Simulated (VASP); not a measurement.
Here is the system:

```yaml
crystal:
  lattice:
    - [0.00000, 1.91154, 1.91154]
    - [1.91154, 0.00000, 1.91154]
    - [1.91154, 1.91154, 0.00000]
  atoms:
    - { symbol: Rh, position: [0.00000, 0.00000, 0.00000] }
```

All values below come from PBE GGA, VASP's PBE PAW potentials (set 64) (plane waves; VASP 6.6.1). Settings: 480 eV cut-off, 20×20×20 Γ-centred mesh, first-order Methfessel-Paxton smearing of 0.10 eV, potentials Rh_pv.

Each row applies one change to this cell, which was relaxed at other settings and keeps the small stress of the first row; at a fixed cut-off the stress holds a Pulay part, so it need not integrate to ΔE exactly. Stress is in GPa, positive when the cell is compressed.

```json
[
 {"change": "none", "ΔE (meV/atom)": "0.0", "σxx": "1.41", "σyy": "1.41", "σzz": "1.41", "largest shear component, with its sign (GPa)": "0.00", "largest force (eV/Å)": "0.000"},
 {"change": "uniaxial strain of +0.5 % along z", "ΔE (meV/atom)": "-0.2", "σxx": "0.50", "σyy": "0.50", "σzz": "-0.66", "largest shear component, with its sign (GPa)": "0.00", "largest force (eV/Å)": "0.000"},
 {"change": "uniaxial strain of -0.5 % along z", "ΔE (meV/atom)": "1.1", "σxx": "2.36", "σyy": "2.36", "σzz": "3.55", "largest shear component, with its sign (GPa)": "0.00", "largest force (eV/Å)": "0.000"},
 {"change": "uniaxial strain of +1.0 % along z", "ΔE (meV/atom)": "0.5", "σxx": "-0.38", "σyy": "-0.38", "σzz": "-2.67", "largest shear component, with its sign (GPa)": "0.00", "largest force (eV/Å)": "0.000"},
 {"change": "uniaxial strain of -1.0 % along z", "ΔE (meV/atom)": "3.2", "σxx": "3.35", "σyy": "3.35", "σzz": "5.76", "largest shear component, with its sign (GPa)": "0.00", "largest force (eV/Å)": "0.000"},
 {"change": "uniaxial strain of +1.5 % along z", "ΔE (meV/atom)": "2.1", "σxx": "-1.21", "σyy": "-1.21", "σzz": "-4.63", "largest shear component, with its sign (GPa)": "0.00", "largest force (eV/Å)": "0.000"},
 {"change": "uniaxial strain of -1.5 % along z", "ΔE (meV/atom)": "[?]", "σxx": "[?]", "σyy": "[?]", "σzz": "[?]", "largest shear component, with its sign (GPa)": "[?]", "largest force (eV/Å)": "[?]"},
 {"change": "uniaxial strain of +2.0 % along z", "ΔE (meV/atom)": "4.5", "σxx": "-2.01", "σyy": "-2.01", "σzz": "-6.54", "largest shear component, with its sign (GPa)": "0.00", "largest force (eV/Å)": "0.000"},
 {"change": "uniaxial strain of -2.0 % along z", "ΔE (meV/atom)": "10.3", "σxx": "5.45", "σyy": "5.45", "σzz": "10.39", "largest shear component, with its sign (GPa)": "0.00", "largest force (eV/Å)": "0.000"},
 {"change": "uniaxial strain of +2.5 % along z", "ΔE (meV/atom)": "7.7", "σxx": "-2.77", "σyy": "-2.77", "σzz": "-8.38", "largest shear component, with its sign (GPa)": "0.00", "largest force (eV/Å)": "0.000"},
 {"change": "uniaxial strain of -2.5 % along z", "ΔE (meV/atom)": "[?]", "σxx": "[?]", "σyy": "[?]", "σzz": "[?]", "largest shear component, with its sign (GPa)": "[?]", "largest force (eV/Å)": "[?]"},
 {"change": "uniaxial strain of +3.0 % along z", "ΔE (meV/atom)": "11.7", "σxx": "-3.50", "σyy": "-3.50", "σzz": "-10.16", "largest shear component, with its sign (GPa)": "0.00", "largest force (eV/Å)": "0.000"},
 {"change": "uniaxial strain of -3.0 % along z", "ΔE (meV/atom)": "21.5", "σxx": "7.73", "σyy": "7.73", "σzz": "15.31", "largest shear component, with its sign (GPa)": "0.00", "largest force (eV/Å)": "0.000"}
]
```

Problem. Some entries are withheld; supply them.

Solution. 
- uniaxial strain of -1.5 % along z, ΔE (meV/atom): 6.2
- uniaxial strain of -1.5 % along z, σxx: 4.38
- uniaxial strain of -1.5 % along z, σyy: 4.38
- uniaxial strain of -1.5 % along z, σzz: 8.04
- uniaxial strain of -1.5 % along z, largest shear component, with its sign (GPa): 0.00
- uniaxial strain of -1.5 % along z, largest force (eV/Å): 0.000
- uniaxial strain of -2.5 % along z, ΔE (meV/atom): 15.3
- uniaxial strain of -2.5 % along z, σxx: 6.56
- uniaxial strain of -2.5 % along z, σyy: 6.56
- uniaxial strain of -2.5 % along z, σzz: 12.81
- uniaxial strain of -2.5 % along z, largest shear component, with its sign (GPa): 0.00
- uniaxial strain of -2.5 % along z, largest force (eV/Å): 0.000

Failed runs are left out, and for metals the shear rows, which the mesh's noise covers.

The compound is Rh in the fcc structure.
